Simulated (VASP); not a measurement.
Wanted: the native input for a VASP 6.6.1 run.

```
Task                   : single point
Functional             : PBE
Dispersion             : D3(BJ)
Potentials or basis    : VASP PAW PBE potentials, release 64 (Mg, Br)
Cutoff                 : 520 eV
k mesh                 : 6 × 6 × 1
Occupations            : gaussian, width 0.1 eV
Spin                   : no spin polarisation
Dipole correction      : yes
Further INCAR settings : ALGO = Fast; EDIFF = 1e-06; NBANDS = 15
```

The structure of MgBr2 lies in POSCAR:

```
MgBr2
1.0
    3.7240024052      0.0000000000      0.0000000000
   -1.8620012026      3.2250806867      0.0000000000
    0.0000000000      0.0000000000     32.0000000000
Mg Br
1 2
Direct
    0.0000000000      0.0000000000      0.5000000000
    0.3333333333      0.6666666667      0.5522291936
    0.3333333333      0.6666666667      0.4477708064
```

The cell was built by a generator and needn't be a form met in nature.

These files were run (other wordings do the same):

INCAR

```
SYSTEM = MgBr2
PREC = Accurate
ENCUT = 520
EDIFF = 1E-6
ISMEAR = 0
SIGMA = 0.1
LREAL = .FALSE.
LASPH = .TRUE.
NELM = 100
ALGO = Fast
ISIF = 2
LWAVE = .FALSE.
LCHARG = .FALSE.
LDIPOL = .TRUE.
IDIPOL = 3
DIPOL = 0.5 0.5 0.500
GGA = PE
IVDW = 12
NBANDS = 15
```

KPOINTS

```
Automatic mesh
0
G
  6 6 1
  0 0 0
```

Potentials or basis: VASP PAW PBE potentials, release 64 (Mg, Br).

Launch:

```console
$ cat potpaw_PBE.64/Mg/POTCAR potpaw_PBE.64/Br/POTCAR > POTCAR
$ mpirun -np 1 vasp_std > vasp.out
```

Results of the run:

* Largest force: 0.015 eV/Å
* Band gap on the k mesh: 3.82 eV, direct
* Dispersion energy per atom: -0.198 eV

It took 54 s on 1 thread of Intel(R) Xeon(R) 6975P-C (Granite Rapids), with other jobs on the host, peak memory 0.45 GiB.
